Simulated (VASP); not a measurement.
# ReOs3 (Fm-3m) in VASP: a series of runs

Runs on ReOs3. Level: PBEsol. Tasks: single point.

All numbers are computed with VASP 6.6.1; they aren't measurements. Logs are shortened: lines on timing, memory, paths and dates and some standing lists are left out, and cuts for length are marked.

### 1 The cell of the first run

It takes space group Fm-3m (No. 225, cubic). Conventional cell: a = 6.114 Å, b = 6.114 Å, c = 6.114 Å, α = 90.00°, β = 90.00°, γ = 90.00°. Re (site symmetry m-3m) has 14 Os at 2.65 to 3.06 Å within 3.5 Å. Os (site symmetry m-3m) has 8 Os at 2.65 Å and 6 Re at 3.06 Å within 3.5 Å. Os (site symmetry -43m) has 4 Re at 2.65 Å and 10 Os at 2.65 to 3.06 Å within 3.5 Å.

### 2 Single point, PBEsol

The input, INCAR:

```
SYSTEM = ReOs3
PREC = Accurate
ENCUT = 600
EDIFF = 1E-6
ISMEAR = 0
SIGMA = 0.1
LREAL = .False.
LASPH = .True.
NELM = 120
ALGO = Normal
ISIF = 2
LWAVE = .False.
LCHARG = .True.
GGA = PS
LELF = .True.
LVHAR = .True.
NBANDS = 24
GGA_COMPAT = .False.
```

The input, KPOINTS:

```
Automatic mesh
0
Gamma
  6 6 6
  0 0 0
```

The input, POSCAR:

```
ReOs3
1.0
    0.0000000000      3.0568226470      3.0568226470
    3.0568226470      0.0000000000      3.0568226470
    3.0568226470      3.0568226470      0.0000000000
Re Os
1 3
Direct
    0.0000000000      0.0000000000      0.0000000000
    0.5000000000      0.5000000000      0.5000000000
    0.2500000000      0.2500000000      0.2500000000
    0.7500000000      0.7500000000      0.7500000000
```

Potentials or basis: VASP PAW PBE potentials, release 64 (Re, Os).

The run is started by

```
$ cat potpaw_PBE.64/Re/POTCAR potpaw_PBE.64/Os/POTCAR > POTCAR
$ mpirun -np 1 vasp_std > vasp.out
```

OUTCAR:

```text
SYSTEM = ReOs3
   PREC = Accurate
   ENCUT = 600
   EDIFF = 1E-6
   ISMEAR = 0
   LREAL = .False.
   LASPH = .True.
   NELM = 120
   ISIF = 2
   GGA = PS

 ion  position               nearest neighbor table
   1  0.000  0.000  0.000-   4 2.65   4 2.65   4 2.65   3 2.65   3 2.65   3 2.65   4 2.65   3 2.65
                             2 3.06   2 3.06   2 3.06   2 3.06   2 3.06   2 3.06
   2  0.500  0.500  0.500-   3 2.65   3 2.65   3 2.65   4 2.65   4 2.65   4 2.65   4 2.65   3 2.65
                             1 3.06   1 3.06   1 3.06   1 3.06   1 3.06   1 3.06
   3  0.250  0.250  0.250-   1 2.65   1 2.65   1 2.65   2 2.65   2 2.65   2 2.65   2 2.65   1 2.65
                             4 3.06   4 3.06   4 3.06   4 3.06   4 3.06   4 3.06
   4  0.750  0.750  0.750-   2 2.65   2 2.65   2 2.65   1 2.65   1 2.65   1 2.65   2 2.65   1 2.65
                             3 3.06   3 3.06   3 3.06   3 3.06   3 3.06   3 3.06

  LATTYP: Found a face centered cubic cell.
 ALAT       =     6.1136452940

  Lattice vectors:

 A1 = (   0.0000000000,   3.0568226470,   3.0568226470)
 A2 = (   3.0568226470,   0.0000000000,   3.0568226470)
 A3 = (   3.0568226470,   3.0568226470,   0.0000000000)

Analysis of symmetry for initial positions (statically):
=====================================================================
 Subroutine PRICEL returns:
 Original cell was already a primitive cell.

 Routine SETGRP: Setting up the symmetry group for a
 face centered cubic supercell.

 Subroutine GETGRP returns: Found 48 space group operations
 (whereof 48 operations were pure point group operations)
 out of a pool of 48 trial point group operations.

The static configuration has the point symmetry O_h .

Analysis of symmetry for dynamics (positions and initial velocities):
=====================================================================
 Subroutine PRICEL returns:
 Original cell was already a primitive cell.

 Routine SETGRP: Setting up the symmetry group for a
 face centered cubic supercell.

 Subroutine GETGRP returns: Found 48 space group operations
 (whereof 48 operations were pure point group operations)
 out of a pool of 48 trial point group operations.

The dynamic configuration has the point symmetry O_h .

 Subroutine INISYM returns: Found 48 space group operations
 (whereof 48 operations are pure point group operations),
 and found     1 'primitive' translations

----------------------------------------------------------------------------------------

                                     Primitive cell

  volume of cell :      57.1269

  direct lattice vectors                    reciprocal lattice vectors
     0.000000000  3.056822647  3.056822647    -0.163568534  0.163568534  0.163568534
     3.056822647  0.000000000  3.056822647     0.163568534 -0.163568534  0.163568534
     3.056822647  3.056822647  0.000000000     0.163568534  0.163568534 -0.163568534

  length of vectors
     4.323000045  4.323000045  4.323000045     0.283309012  0.283309012  0.283309012

  position of ions in fractional coordinates (direct lattice)
     0.000000000  0.000000000  0.000000000
     0.500000000  0.500000000  0.500000000
     0.250000000  0.250000000  0.250000000
     0.750000000  0.750000000  0.750000000

  ion indices of the primitive-cell ions
   primitive index   ion index
                 1           1
                 2           2
                 3           3
                 4           4

----------------------------------------------------------------------------------------

 KPOINTS: Automatic mesh

Automatic generation of k-mesh.
 Grid dimensions read from file:
 generate k-points for:    6    6    6

 Generating k-lattice:

  Cartesian coordinates                     Fractional coordinates (reciprocal lattice)
    -0.027261422  0.027261422  0.027261422     0.166666667  0.000000000  0.000000000
     0.027261422 -0.027261422  0.027261422     0.000000000  0.166666667  0.000000000
     0.027261422  0.027261422 -0.027261422     0.000000000  0.000000000  0.166666667

  Length of vectors
     0.047218169  0.047218169  0.047218169

  Shift w.r.t. Gamma in fractional coordinates (k-lattice)
     0.000000000  0.000000000  0.000000000

 Subroutine IBZKPT returns following result:
 ===========================================

 Found     16 irreducible k-points:

 Following reciprocal coordinates:
            Coordinates               Weight
  0.000000  0.000000  0.000000      1.000000
  0.166667  0.000000  0.000000      8.000000
  0.333333  0.000000  0.000000      8.000000
  0.500000  0.000000  0.000000      4.000000
  0.166667  0.166667  0.000000      6.000000
  0.333333  0.166667  0.000000     24.000000
[... 8 lines left out ...]
 -0.333333  0.333333  0.166667     24.000000
 -0.333333  0.500000  0.166667     12.000000
   k-points           NKPTS =     16   k-points in BZ     NKDIM =     16   number of bands    NBANDS=     24
   number of dos      NEDOS =    301   number of ions     NIONS =      4
   total plane-waves  NPLWV =  46656
   dimension x,y,z NGX =    36 NGY =   36 NGZ =   36
   dimension x,y,z NGXF=    72 NGYF=   72 NGZF=   72
   ions per type =               1   3
   NGX,Y,Z   is equivalent  to a cutoff of  13.84, 13.84, 13.84 a.u.
   NGXF,Y,Z  is equivalent  to a cutoff of  27.69, 27.69, 27.69 a.u.
 SYSTEM =  ReOs3
   PREC   = accura    normal or accurate (medium, high low for compatibility)
   ISTART =      0    job   : 0-new  1-cont  2-samecut
   ICHARG =      2    charge: 1-file 2-atom 10-const
   ISPIN  =      1    spin polarized calculation?
   LNONCOLLINEAR =      F non collinear calculations
   LSORBIT =      F    spin-orbit coupling
   LASPH  =      T    aspherical Exc in radial PAW
   ENCUT  =  600.0 eV  44.10 Ry    6.64 a.u.   8.63  8.63  8.63*2*pi/ulx,y,z
   NELM   =    120;   NELMIN=  2; NELMDL= -5     # of ELM steps
   EDIFF  = 0.1E-05   stopping-criterion for ELM
   LREAL  =      F    real-space projection
   EDIFFG = 0.1E-04   stopping-criterion for IOM
   NSW    =      0    number of steps for IOM
   IBRION =     -1    ionic relax: 0-MD 1-quasi-New 2-CG
   NFREE  =      0    steps in history (QN), initial steepest desc. (CG)
   ISIF   =      2    stress and relaxation
   ISYM   =      2    0-nonsym 1-usesym 2-fastsym
   POTIM  = 0.5000    time-step for ionic-motion
   TEBEG  =    0.0;   TEEND  =   0.0 temperature during run
   PSTRESS=    0.0 pullay stress
   NELECT =      31.0000    total number of electrons
   NUPDOWN=      -1.0000    fix difference up-down
   EMIN   =  10.00;   EMAX   =-10.00  energy-range for DOS
   EFERMI =   0.00;   METHOD = LEGACY
   ISMEAR =     0;   SIGMA  =   0.10  broadening in eV -4-tet -1-fermi 0-gaus
   EFERMI_NEDOS =   21; number of points for ismear=-14 and -15
   IALGO  =     38    algorithm
   IMIX   =      4    mixing-type and parameters
     AMIX     =   0.40;   BMIX     =  1.00
     AMIX_MAG =   1.60;   BMIX_MAG =  1.00
  volume/ion in A,a.u.               =      14.28        96.38
  Fermi-wavevector in a.u.,A,eV,Ry     =   1.335309  2.523368 24.259875  1.783050
  Thomas-Fermi vector in A             =   2.464023
   LORBIT       =      0    0 simple, 1 ext, 2 COOP (PROOUT), +10 PAW based schemes
   GGA     = PS    functional components
   LHFCALC =     F    Hartree Fock is set to
   AEXX    =    0.0000 exact exchange contribution
   IVDW    =     0    specifies the selected vdW correction
   LEPSILON=     F    determine dielectric tensor
   LRPA    =     F    only Hartree local field effects (RPA)
 non-spin polarized calculation
 Gauss-broadening in eV      SIGMA  =   0.10
  energy-cutoff  :      600.00
  volume of cell :       57.13
 maximum number of plane-waves:      1932
 NGX is ok and might be reduce to    36
   NGX = 17   NGY = 17   NGZ = 17

 number of electron      31.0000002 magnetization

 Free energy of the ion-electron system (eV)
  ---------------------------------------------------
  ext. energy  EPLUGINS =         0.00000000
  ---------------------------------------------------
  free energy    TOTEN  =       -47.02588249 eV

  energy without entropy =      -46.99539642  energy(sigma->0) =      -47.01063946

 E-fermi :   9.1560     XC(G=0): -14.0142

 val. band max:        9.1279747930   @ k =   0.1667   0.0000   0.0000
 cond. band min:       9.1639988948   @ k =   0.5000   0.1667   0.0000
 fundamental gap:      0.0360241018
 Fermi energy:         9.1559733516

 k-point     1 :       0.0000    0.0000    0.0000
  band No.  band energies     occupation
      1      -1.8596      2.00000
      2       1.7209      2.00000
      3       1.7209      2.00000
      4       4.4526      2.00000
      5       4.4526      2.00000
      6       4.4526      2.00000
[... 16 lines left out ...]
     23      15.4911      0.00000
     24      17.2068      0.00000

 k-point     2 :       0.1667    0.0000    0.0000
  band No.  band energies     occupation
      1      -1.3570      2.00000
      2       2.0541      2.00000
      3       2.0541      2.00000
      4       3.4781      2.00000
      5       4.1312      2.00000
      6       4.1312      2.00000
[... 16 lines left out ...]
     23      16.2020      0.00000
     24      17.7410      0.00000

 k-point     3 :       0.3333    0.0000    0.0000
  band No.  band energies     occupation
      1      -0.0137      2.00000
      2       2.9574      2.00000
      3       2.9574      2.00000
      4       3.1264      2.00000
      5       3.6280      2.00000
      6       4.0603      2.00000
[... 16 lines left out ...]
     23      16.4868      0.00000
     24      17.7503      0.00000

 k-point     4 :       0.5000    0.0000    0.0000
  band No.  band energies     occupation
      1       1.7586      2.00000
      2       1.8259      2.00000
      3       4.0625      2.00000
      4       4.0633      2.00000
      5       4.0633      2.00000
      6       4.1402      2.00000
[... 16 lines left out ...]
     23      16.9473      0.00000
     24      17.4543      0.00000

 k-point     5 :       0.1667    0.1667    0.0000
  band No.  band energies     occupation
      1      -1.1877      2.00000
      2       2.0736      2.00000
      3       2.2302      2.00000
      4       3.5132      2.00000
      5       3.5922      2.00000
      6       3.9022      2.00000
[... 16 lines left out ...]
     23      16.0003      0.00000
     24      16.3588      0.00000

 k-point     6 :       0.3333    0.1667    0.0000
  band No.  band energies     occupation
      1      -0.1422      2.00000
      2       2.6960      2.00000
      3       2.7529      2.00000
      4       2.8076      2.00000
      5       2.9234      2.00000
      6       3.8538      2.00000
[... 16 lines left out ...]
     23      15.1231      0.00000
     24      16.5691      0.00000
[... 163 lines left out ...]
 k-point    13 :       0.5000    0.5000    0.0000
  band No.  band energies     occupation
      1       1.3331      2.00000
      2       1.3541      2.00000
      3       2.5688      2.00000
      4       2.6603      2.00000
      5       3.7619      2.00000
      6       3.7619      2.00000
[... 16 lines left out ...]
     23      12.9360      0.00000
     24      12.9360      0.00000

 k-point    14 :       0.5000    0.3333    0.1667
  band No.  band energies     occupation
      1       0.8905      2.00000
      2       2.2606      2.00000
      3       2.2642      2.00000
      4       2.9274      2.00000
      5       3.8146      2.00000
      6       4.0904      2.00000
[... 16 lines left out ...]
     23      13.9865      0.00000
     24      14.0613      0.00000

 k-point    15 :      -0.3333    0.3333    0.1667
  band No.  band energies     occupation
      1       1.7472      2.00000
      2       1.7940      2.00000
      3       2.5431      2.00000
      4       2.5817      2.00000
      5       4.4131      2.00000
      6       4.5278      2.00000
[... 16 lines left out ...]
     23      13.3497      0.00000
     24      13.3980      0.00000

 k-point    16 :      -0.3333    0.5000    0.1667
  band No.  band energies     occupation
      1       1.6768      2.00000
      2       1.7008      2.00000
      3       2.3963      2.00000
      4       2.4527      2.00000
      5       4.2066      2.00000
      6       4.2161      2.00000
[... 16 lines left out ...]
     23      12.0782      0.00000
     24      12.1366      0.00000

------------------------ aborting loop because EDIFF is reached ----------------------------------------

  FORCE on cell =-STRESS in cart. coord.  units (eV):
  Direction    XX          YY          ZZ          XY          YZ          ZX
  --------------------------------------------------------------------------------------
  -------------------------------------------------------------------------------------
  Total        1.6966763      1.6966763      1.6966763     -0.0000000     -0.0000000      0.0000000
  in kB       47.5848662     47.5848662     47.5848662     -0.0000000     -0.0000000      0.0000000
  external PRESSURE =      47.5848662 kB  Pullay stress =       0.0000000 kB

 VOLUME and BASIS-vectors are now :
 -----------------------------------------------------------------------------
  energy-cutoff  :      600.00
  volume of cell :       57.13
      direct lattice vectors                 reciprocal lattice vectors
     0.000000000  3.056822647  3.056822647    -0.163568534  0.163568534  0.163568534
     3.056822647  0.000000000  3.056822647     0.163568534 -0.163568534  0.163568534
     3.056822647  3.056822647  0.000000000     0.163568534  0.163568534 -0.163568534

 POSITION                                       TOTAL-FORCE (eV/Angst)
 -----------------------------------------------------------------------------------
      0.00000      0.00000      0.00000         0.000000      0.000000      0.000000
      3.05682      3.05682      3.05682         0.000000      0.000000      0.000000
      1.52841      1.52841      1.52841        -0.000000     -0.000000      0.000000
      4.58523      4.58523      4.58523        -0.000000     -0.000000     -0.000000
 -----------------------------------------------------------------------------------
    total drift:                                0.000000      0.000000      0.000000

  FREE ENERGIE OF THE ION-ELECTRON SYSTEM (eV)
  ---------------------------------------------------
  free  energy   TOTEN  =       -47.0258824912 eV

  energy  without entropy=      -46.9953964205  energy(sigma->0) =      -47.01063946
```

It took 44 s on 1 thread of Intel Xeon 8481C, shared host; peak memory 0.21 GiB.

What came out:

* Free energy: -47.0259 eV
* Pressure: 4.8 GPa
* Band gap on the k mesh: zero (an odd number of electrons rules out a gap without spin polarisation)

Levels at points of the mesh, in eV from the Fermi level:
```csv
k point,band 13,band 14,band 15,band 16,band 17,band 18
"(0.00, 0.00, 0.00)",0.12,0.12,0.67,0.67,1.49,1.49
"(0.50, 0.00, 0.00)",0.01,0.01,0.44,0.44,0.67,0.67
"(0.50, 0.50, 0.00)",-0.95,-0.45,-0.11,-0.11,0.02,0.18
```

Caveat: the cell stands under pressure; the PAW data sets were made with another functional, which shifts forces and pressure a little; spin-orbit coupling is left out, which moves the levels of the heavy elements.

### 3 Single point, PBEsol

This run uses another cell than the first one, of 14.57 Å³/atom.

The input, INCAR:

```
ALGO = Normal
EDIFF = 1E-6
ENCUT = 600
GGA = PS
GGA_COMPAT = False
ISIF = 2
ISMEAR = 0
LASPH = True
LCHARG = False
LREAL = False
LWAVE = False
NBANDS = 24
NELM = 120
PREC = Accurate
SIGMA = 0.1
```

The input, KPOINTS:

```
k-points
0
Gamma
  6 6 6
```

The input, POSCAR:

```
ReOs3
1.0
    0.0000000000      3.0772702291      3.0772702291
    3.0772702291      0.0000000000      3.0772702291
    3.0772702291      3.0772702291      0.0000000000
Re Os
1 3
Direct
    0.0000000000      0.0000000000      0.0000000000
    0.5000000000      0.5000000000      0.5000000000
    0.2500000000      0.2500000000      0.2500000000
    0.7500000000      0.7500000000      0.7500000000
```

Potentials or basis: VASP PAW PBE potentials, release 64 (Re, Os).

The run is started by

```
$ cat potpaw_PBE.64/Re/POTCAR potpaw_PBE.64/Os/POTCAR > POTCAR
$ mpirun -np 1 vasp_std > vasp.out
```

It took 26 s on 1 thread of Intel Xeon 8481C, shared host; peak memory 0.21 GiB.

Results (log left out):

* Free energy: -47.0313 eV
* Pressure: -3.2 GPa
* Band gap on the k mesh: zero (an odd number of electrons rules out a gap without spin polarisation)

Levels at points of the mesh, in eV from the Fermi level:
```csv
k point,band 13,band 14,band 15,band 16,band 17,band 18
"(0.00, 0.00, 0.00)",0.12,0.12,0.64,0.64,1.44,1.44
"(0.50, 0.00, 0.00)",0.01,0.01,0.43,0.43,0.65,0.65
"(0.50, 0.50, 0.00)",-0.93,-0.44,-0.12,-0.12,0.01,0.17
```

Caveat: the cell stands under tension; the PAW data sets were made with another functional, which shifts forces and pressure a little; spin-orbit coupling is left out, which moves the levels of the heavy elements.

The gap in the log of VASP goes by the Fermi energy; the results here count the filled bands.